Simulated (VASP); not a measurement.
OSZICAR of a VASP run on Al$_{2}$Au:

File OSZICAR:
```
       N       E                     dE             d eps       ncg     rms          rms(c)
DAV:   1     0.323724427033E+03    0.32372E+03   -0.19368E+04   902   0.854E+02
DAV:   2    -0.191648150556E+02   -0.34289E+03   -0.32838E+03  1182   0.198E+02
DAV:   3    -0.448469631774E+02   -0.25682E+02   -0.25215E+02  1075   0.555E+01
DAV:   4    -0.456487381691E+02   -0.80177E+00   -0.79914E+00  1244   0.104E+01
DAV:   5    -0.456752879173E+02   -0.26550E-01   -0.26531E-01  1234   0.175E+00    0.174E+01
DAV:   6    -0.416462660882E+02    0.40290E+01   -0.33984E+01  1057   0.335E+01    0.881E+00
DAV:   7    -0.435559804154E+02   -0.19097E+01   -0.26830E+01  1217   0.312E+01    0.770E+00
DAV:   8    -0.413259685391E+02    0.22300E+01   -0.29286E+01  1230   0.206E+01    0.420E+00
DAV:   9    -0.409833373696E+02    0.34263E+00   -0.21766E+00  1067   0.821E+00    0.105E+00
DAV:  10    -0.409684381711E+02    0.14899E-01   -0.27542E-01  1051   0.299E+00    0.838E-01
DAV:  11    -0.409646916506E+02    0.37465E-02   -0.45568E-02  1116   0.104E+00    0.626E-01
DAV:  12    -0.409638666795E+02    0.82497E-03   -0.64332E-03  1204   0.352E-01    0.341E-01
DAV:  13    -0.409629195750E+02    0.94710E-03   -0.23896E-03  1108   0.255E-01    0.740E-02
DAV:  14    -0.409627888367E+02    0.13074E-03   -0.31873E-04  1116   0.107E-01    0.472E-02
DAV:  15    -0.409624619142E+02    0.32692E-03   -0.35276E-04  1106   0.809E-02    0.294E-02
DAV:  16    -0.409623959472E+02    0.65967E-04   -0.48865E-05  1108   0.406E-02    0.130E-02
DAV:  17    -0.409623278579E+02    0.68089E-04   -0.42768E-05  1048   0.201E-02    0.743E-03
DAV:  18    -0.409622935997E+02    0.34258E-04   -0.20285E-05   994   0.165E-02    0.525E-03
DAV:  19    -0.409623109729E+02   -0.17373E-04   -0.95666E-06   736   0.148E-02    0.255E-03
DAV:  20    -0.409623179681E+02   -0.69952E-05   -0.23603E-06   732   0.499E-03    0.167E-03
DAV:  21    -0.409623427758E+02   -0.24808E-04   -0.37617E-06   710   0.784E-03    0.186E-03
DAV:  22    -0.409623561225E+02   -0.13347E-04   -0.43004E-07   651   0.438E-03    0.934E-04
DAV:  23    -0.409623743799E+02   -0.18257E-04   -0.95676E-07   685   0.284E-03    0.751E-04
DAV:  24    -0.409623857427E+02   -0.11363E-04   -0.54952E-07   624   0.261E-03    0.369E-04
DAV:  25    -0.409623893181E+02   -0.35754E-05   -0.12581E-07   636   0.876E-04    0.217E-04
DAV:  26    -0.409623909404E+02   -0.16223E-05   -0.83724E-08   572   0.684E-04    0.954E-05
DAV:  27    -0.409623917043E+02   -0.76383E-06   -0.55100E-08   579   0.393E-04
   1 F= -.40962392E+02 E0= -.40866397E+02  d E =-.191989E+00
```

**Question.** Which electronic solver shows in the log?

**Answer.** It is blocked Davidson (ALGO = Normal, or the opening steps of other solvers). The INCAR had ALGO = Normal.

**Question.** Can the final energy be trusted as converged?

**Answer.** Only as far as the electronic loop goes: the last change in energy is below EDIFF. This doesn't show convergence with the k-mesh (5×4×1), the cutoff (300 eV) or the Gaussian smearing (0.3 eV). The run had EDIFF = 1E-6, NELM = 100 (revPBE GGA, plane waves, VASP's PBE PAW potentials (set 64)).  The cell holds a wide vacuum, so values per volume refer to the whole cell.

The cell is a hypothetical sheet with vacuum, built from a generated structure of the CaF$_{2}$ type, with its atoms displaced and not relaxed.
